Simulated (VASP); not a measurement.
# LaHf: structure and properties in VASP

Aim: relax LaHf, then compute properties on the relaxed cell. The steps: rough relaxation of the start cell, relaxing cell and atoms (r2SCAN + D3(BJ)), single point with fields (r2SCAN + D3(BJ)), bands along the symmetry lines (r2SCAN + D3(BJ)) and total and projected DOS (r2SCAN + D3(BJ)). The cell is invented: it takes the structure of a Materials Project entry for HfSc (space group 187 there), with some of its atoms replaced by other elements, volume scaled by an estimate. It may not be a known or stable phase. The atoms of the start are displaced at random from the sites of a P-6m2 cell.

Method: r2SCAN with D3(BJ); plane waves and PAW (Hf_pv, La); invented cell, in VASP 6.6.1.

**1. Starting point**

Before any relaxation, the start is as follows. It takes space group P1 (No. 1, triclinic). Conventional cell: a = 3.549 Å, b = 3.549 Å, c = 5.591 Å, α = 90.00°, β = 90.00°, γ = 120.00°. Nearest to Hf lie 6 La at 3.45 to 3.48 Å and 6 Hf at 3.55 Å. La has 6 Hf at 3.45 to 3.48 Å and 6 La at 3.55 Å nearest. It derives from HfSc. it takes the structure of a Materials Project entry for HfSc (space group 187 there), with some of its atoms replaced by other elements, volume scaled by an estimate. Farther neighbours are not listed.

As a file:

```cif
data_structure
_symmetry_space_group_name_H-M 'P 1'
_symmetry_Int_Tables_number 1
_cell_length_a 3.5490
_cell_length_b 3.5491
_cell_length_c 5.5908
_cell_angle_alpha 90.000
_cell_angle_beta 90.000
_cell_angle_gamma 120.000
_cell_volume 60.99
loop_
_atom_site_label
_atom_site_type_symbol
_atom_site_fract_x
_atom_site_fract_y
_atom_site_fract_z
_atom_site_occupancy
Hf1 Hf 0.66404 0.33432 0.49961 1
La2 La 0.33733 0.66753 0.99871 1
```

**2. Rough relaxation of the start cell**

The start is only an estimate, so a cheap relaxation brings it near a minimum before any careful run. r2SCAN adds the kinetic-energy density, costs more than a GGA and is run with LASPH. A dispersion term adds the long-range attraction that semilocal functionals lack. D3 with Becke-Johnson damping keeps a finite attraction at short range.

INCAR reads:

```
SYSTEM = LaHf
PREC = Normal
ENCUT = 400
EDIFF = 1E-05
NELM = 60
ISMEAR = 1
SIGMA = 0.2
LREAL = .FALSE.
ALGO = Normal
METAGGA = R2SCAN
IVDW = 12
VDW_S6 = 1
VDW_S8 = 0.78981345
VDW_A1 = 0.49484001
VDW_A2 = 5.73083694
LASPH = .TRUE.
NBANDS = 16
LORBIT = 11
LWAVE = .FALSE.
LCHARG = .FALSE.
IBRION = 2
NSW = 40
ISIF = 3
EDIFFG = -0.04
```

POSCAR reads:

```
LaHf
1.0
    3.5490500000      0.0000000000      0.0000000000
   -1.7745250000      3.0735680000      0.0000000000
    0.0000000000      0.0000000000      5.5907830000
Hf La
1 1
Direct
    0.6640400000      0.3343250000      0.4996060000
    0.3373290000      0.6675290000     -0.0012920000
```

KPOINTS reads:

```
Automatic mesh
0
Gamma
5 5 3
0 0 0
```

PAW data sets: Hf_pv and La (PBE family, release 64).

Launch:

```console
$ mpirun -np 1 vasp_std
```

Log:

```text
[banner, memory and clock lines left out]
running    1 mpi-ranks, on    1 nodes
 distrk:  each k-point on    1 cores,    1 groups
 distr:  one band on    1 cores,    1 groups

 POSCAR found type information on POSCAR HfLa
 POSCAR found :  2 types and       2 ions
|                                                                             |
|               ----> ADVICE to this user running VASP <----                  |
|                                                                             |
|     You enforced a specific xc type in the INCAR file but a different       |
|     [... a line on the potential file left out ...]
|     I HOPE YOU KNOW WHAT YOU ARE DOING!                                     |
|                                                                             |

 LDA part: xc-table for (None), standard interpolation
 POSCAR, INCAR and KPOINTS ok, starting setup
 FFT: planning ... GRIDC
 FFT: planning ... GRID_SOFT
 FFT: planning ... GRID
 WAVECAR not read
 entering main loop
       N       E                     dE             d eps       ncg     rms          rms(c)
DAV:   1     0.101013777049E+03    0.10101E+03   -0.81523E+03  1248   0.143E+03
DAV:   2    -0.627423575837E+02   -0.16376E+03   -0.16164E+03  1504   0.318E+02
DAV:   3    -0.803781935390E+02   -0.17636E+02   -0.17150E+02  1960   0.964E+01
DAV:   4    -0.820423024336E+02   -0.16641E+01   -0.16021E+01  2312   0.240E+01
DAV:   5    -0.821201598683E+02   -0.77857E-01   -0.77518E-01  1792   0.474E+00    0.270E+01
DAV:   6    -0.748481693082E+02    0.72720E+01   -0.42246E+01  2040   0.204E+01    0.277E+01
DAV:   7    -0.740825180458E+02    0.76565E+00   -0.54000E+00  1976   0.124E+01    0.196E+01
DAV:   8    -0.741835780624E+02   -0.10106E+00   -0.21113E+00  2112   0.867E+00    0.630E+00
DAV:   9    -0.741068687528E+02    0.76709E-01   -0.75929E-01  2128   0.574E+00    0.114E+00
DAV:  10    -0.741122647783E+02   -0.53960E-02   -0.34118E-02  1832   0.110E+00    0.107E+00
DAV:  11    -0.741120323937E+02    0.23238E-03   -0.52131E-03  1944   0.377E-01    0.148E-01
DAV:  12    -0.741121105348E+02   -0.78141E-04   -0.98705E-04  2200   0.226E-01    0.132E-01
DAV:  13    -0.741120993549E+02    0.11180E-04   -0.95856E-05  1904   0.457E-02    0.676E-03
DAV:  14    -0.741121004428E+02   -0.10879E-05   -0.44502E-06  1360   0.217E-02
   1 F= -.74502200E+02 E0= -.74504167E+02  d E =-.745022E+02
 curvature:   0.00 expect dE= 0.000E+00 dE for cont linesearch  0.000E+00
 trial: gam= 0.00000 g(F)=  0.100E-03 g(S)=  0.230E+00 ort = 0.000E+00 (trialstep = 0.100E+01)
 search vector abs. value=  0.230E+00
 bond charge predicted
       N       E                     dE             d eps       ncg     rms          rms(c)
DAV:   1    -0.755586472442E+02   -0.14465E+01   -0.51228E+01  1496   0.677E+01    0.108E+01
DAV:   2    -0.745570772364E+02    0.10016E+01   -0.43492E+00  1992   0.260E+01    0.393E+00
DAV:   3    -0.741765152142E+02    0.38056E+00   -0.83676E-01  2040   0.810E+00    0.141E+00
DAV:   4    -0.741413362225E+02    0.35179E-01   -0.21175E-01  2408   0.348E+00    0.754E-01
DAV:   5    -0.741446889977E+02   -0.33528E-02   -0.15718E-02  1896   0.815E-01    0.318E-01
DAV:   6    -0.741462494155E+02   -0.15604E-02   -0.70936E-03  2360   0.466E-01    0.168E-01
DAV:   7    -0.741467076313E+02   -0.45822E-03   -0.14597E-03  1992   0.199E-01    0.752E-02
DAV:   8    -0.741467394955E+02   -0.31864E-04   -0.28534E-04  2256   0.129E-01    0.284E-02
DAV:   9    -0.741467415815E+02   -0.20860E-05   -0.15946E-05  1616   0.303E-02
   2 F= -.74592426E+02 E0= -.74594948E+02  d E =-.902259E-01
[...]
3 F= -.74597563E+02 E0= -.74599691E+02  d E =-.953630E-01
[...]
4 F= -.74608719E+02 E0= -.74612335E+02  d E =-.111551E-01
[...]
5 F= -.74612315E+02 E0= -.74618523E+02  d E =-.147517E-01
 curvature:  -1.11 expect dE=-0.729E-03 dE for cont linesearch -0.669E-03
 ZBRENT: interpolating
 opt :   1.7745  next Energy=   -74.612799 (dE=-0.152E-01)
 bond charge predicted
       N       E                     dE             d eps       ncg     rms          rms(c)
DAV:   1    -0.741766684803E+02   -0.57371E-02   -0.28744E-01  1912   0.878E+00    0.446E-01
DAV:   2    -0.741728755131E+02    0.37930E-02   -0.18837E-02  2000   0.972E-01    0.204E-01
DAV:   3    -0.741723901585E+02    0.48535E-03   -0.43783E-03  2184   0.479E-01    0.140E-01
DAV:   4    -0.741722573011E+02    0.13286E-03   -0.10681E-03  2112   0.217E-01    0.700E-02
DAV:   5    -0.741722776876E+02   -0.20386E-04   -0.10466E-04  1984   0.106E-01    0.331E-02
DAV:   6    -0.741722808555E+02   -0.31679E-05   -0.10374E-05  1480   0.382E-02
   6 F= -.74612592E+02 E0= -.74618178E+02  d E =-.150287E-01
 curvature:  -0.81 expect dE=-0.642E-04 dE for cont linesearch -0.447E-04
 trial: gam=-0.04809 g(F)=  0.155E-04 g(S)=  0.642E-04 ort = 0.946E-03 (trialstep = 0.113E+01)
 search vector abs. value=  0.260E-04
 reached required accuracy - stopping structural energy minimisation
```

Elapsed: 5.6 min, on 1 MPI rank of AMD EPYC 7R43, shared host; peak memory 0.14 GiB.

The logs omit lines about the potential files and the build; timing stands in the text.

Parts of OUTCAR (step 2):

```text
ion  position               nearest neighbor table
   1  0.664  0.334  0.500-   2 3.45   2 3.46   2 3.46   2 3.47   2 3.47   2 3.48
   2  0.337  0.668  0.999-   1 3.45   1 3.46   1 3.46   1 3.47   1 3.47   1 3.48

  LATTYP: Found a hexagonal cell.
 ALAT       =     3.5490500000
 C/A-ratio  =     1.5752900072

 Subroutine GETGRP returns: Found  1 space group operations
 (whereof  1 operations were pure point group operations)

The static configuration has the point symmetry C_1 .

 Found     38 irreducible k-points:

   k-points           NKPTS =     38   k-points in BZ     NKDIM =     38   number of bands    NBANDS=     16

   dimension x,y,z NGX =    18 NGY =   18 NGZ =   28
   dimension x,y,z NGXF=    36 NGYF=   36 NGZF=   56

   ENCUT  =  400.0 eV  29.40 Ry    5.42 a.u.   5.79  5.79  9.12*2*pi/ulx,y,z

   NELECT =      21.0000    total number of electrons

 k-points in reciprocal lattice and weights: Automatic mesh
   0.00000000  0.00000000  0.00000000       0.013
   0.20000000  0.00000000  0.00000000       0.027
   0.00000000  0.20000000  0.00000000       0.027
  -0.20000000  0.20000000  0.00000000       0.027
   0.40000000 -0.00000000  0.00000000       0.027
   0.00000000  0.40000000  0.00000000       0.027
  -0.40000000  0.40000000  0.00000000       0.027
   0.20000000  0.20000000  0.00000000       0.027
  -0.20000000  0.40000000  0.00000000       0.027
[...]
0.20000000  0.40000000  0.33333333       0.027
  -0.40000000 -0.40000000  0.33333333       0.027

 Edisp (eV)   -0.44138

 average (electrostatic) potential at core
       1 -40.7258       2-101.7416

 E-fermi :   7.3246

 k-point     1 :       0.0000    0.0000    0.0000
  band No.  band energies     occupation
    ...
      5      -9.5129      2.00000
      6      -8.1052      2.00000
      7      -8.0916      2.00000
      8       1.7576      2.00000
      9       5.5637      2.00000
     10       8.7199     -0.00000
     11       8.9530     -0.00000
     12       9.0271     -0.00000
     13       9.4155     -0.00000
     14       9.7146     -0.00000
    ...

 k-point     2 :       0.2000    0.0000    0.0000
  band No.  band energies     occupation
    ...
      5      -9.3551      2.00000
      6      -9.1157      2.00000
      7      -8.3280      2.00000
      8       2.8244      2.00000
      9       6.3148      2.00000
     10       7.7351     -0.01346
     11       7.7694     -0.00726
     12       8.7390     -0.00000
     13       9.3190     -0.00000
     14       9.5536     -0.00000
    ...

 k-point     3 :       0.0000    0.2000    0.0000
  band No.  band energies     occupation
    ...
      5      -9.3565      2.00000
      6      -9.1180      2.00000
      7      -8.3191      2.00000
      8       2.8214      2.00000
      9       6.3240      2.00000
     10       7.7483     -0.01070
     11       7.7529     -0.00986
     12       8.7271     -0.00000
     13       9.2967     -0.00000
     14       9.5751     -0.00000
    ...

 Edisp (eV)   -0.44031

  Total      -0.03168    -0.03219     0.02047     0.01004    -0.00001     0.00048
  in kB      -0.93821    -0.95329     0.60623     0.29738    -0.00037     0.01434
  external pressure =       -0.43 kB  Pullay stress =        0.00 kB

  energy-cutoff  :      400.00
  volume of cell :       54.11
      direct lattice vectors                 reciprocal lattice vectors
     3.359391414 -0.006790470 -0.000121904     0.298021585  0.172470074  0.000010239
    -1.685576432  2.912610560  0.000057544     0.000694809  0.343736704  0.000000401
    -0.000186690 -0.000006080  5.536196885     0.000006555  0.000000225  0.180629414

 POSITION                                       TOTAL-FORCE (eV/Angst)
 -----------------------------------------------------------------------------------
      1.67031      0.96916      2.76403         0.012103     -0.000650     -0.003684
      0.00469      1.94204      5.53087        -0.012103      0.000650      0.003684
 -----------------------------------------------------------------------------------
    total drift:                                0.001987      0.000386     -0.001477

  FREE ENERGIE OF THE ION-ELECTRON SYSTEM (eV)
  ---------------------------------------------------
  free  energy   TOTEN  =       -74.6125921648 eV

  energy  without entropy=      -74.6293487054  energy(sigma->0) =      -74.61817768

 reached required accuracy - stopping structural energy minimisation

 total charge
# of ion       s       p       d       f       tot
--------------------------------------------------
    1        0.404   6.277   1.463   0.000   8.144
    2        2.051   5.550   1.062   0.148   8.811
--------------------------------------------------
tot          2.455  11.827   2.524   0.148  16.955

[... 3 further parts left out ...]
```

CONTCAR:

```
LaHf
   1.00000000000000
     3.3593914143200956   -0.0067904700834122   -0.0001219036820466
    -1.6855764321784956    2.9126105599408429    0.0000575442436853
    -0.0001866898391601   -0.0000060804333498    5.5361968853846966
  Hf              La
     1     1
Direct
     0.6649695802857174    0.3342982126509105    0.4992762556957462
     0.3363994197142795    0.6675557873490910    0.9990377443042544
```

This run has no spin polarisation. Its electron count is odd, so without a moment it is a metal by construction. The k-mesh is coarse for a metal. Harder data sets than Hf_pv exist (the GW ones), and pressures, volumes and forces can shift noticeably with them. This relaxation is a rough one on cheap settings, only to bring the start near its minimum. The PAW data sets were made with PBE, which is usual practice but a small mismatch for other functionals. After so large a change of volume the plane waves of the start cell no longer fit, so the final stress carries a basis-set error. Dispersion corrections of this kind ignore metallic screening and tend to overbind metals.

The steps of the relaxation:

```csv
step,energy less that of the first step (eV),largest force (eV/Å),pressure (GPa),volume (Å³)
1,0.0000,0.0323,-4.68,60.99
2,-0.0902,0.0275,1.39,53.45
3,-0.0954,0.0275,0.08,54.81
4,-0.1065,0.0177,-0.07,54.43
5,-0.1101,0.0101,0.00,53.98
6,-0.1104,0.0127,-0.04,54.11
```

```csv
cell as run,before,after,change
a (Å),3.549,3.359,-5.3 %
b (Å),3.549,3.365,-5.2 %
c (Å),5.591,5.536,-1.0 %
γ (°),120.00,120.17,+0.1 %
volume (Å³/atom),30.49,27.05,-11.3 %
```

Final coordinates:

```cif
data_structure
_symmetry_space_group_name_H-M 'P 1'
_symmetry_Int_Tables_number 1
_cell_length_a 3.3594
_cell_length_b 3.3652
_cell_length_c 5.5362
_cell_angle_alpha 89.998
_cell_angle_beta 90.004
_cell_angle_gamma 120.174
_cell_volume 54.11
loop_
_atom_site_label
_atom_site_type_symbol
_atom_site_fract_x
_atom_site_fract_y
_atom_site_fract_z
_atom_site_occupancy
Hf1 Hf 0.66497 0.33430 0.49928 1
La2 La 0.33640 0.66756 0.99904 1
```

Numbers from this step:

* electrons: 21
* bands: 16
* irreducible k-points: 38
* symmetry operations: 1
* free energy (TOTEN): -74.6126 eV
* energy at zero smearing: -74.6182 eV
* Fermi energy: 7.325 eV
* pressure: -0.04284 GPa
* metallic: yes
* SCF cycles over all ionic steps: 50

It ends with a largest force of 0.013 eV/Å and a pressure of -0.04 GPa.

[end of part 1 of 3]

[Lines on the potential files, build, host, timing and source positions are cut from VASP's logs without a mark.]

[Logs are printed without paths, hosts, clocks, repeated set-up lines and the standing remarks that a program may print on its own settings, such as how far it seeks lower states.]

[Hosts, paths, dates, database ids (printed as entryN), source tags and the programs' standing remarks are cut or masked in the printed files.]

[A measured line is paired with the nearest computed mode of its activity, which favours agreement.]

[In band tables of VASP the shares of atoms and orbitals are scaled to a sum of 1 inside the atoms' spheres.]
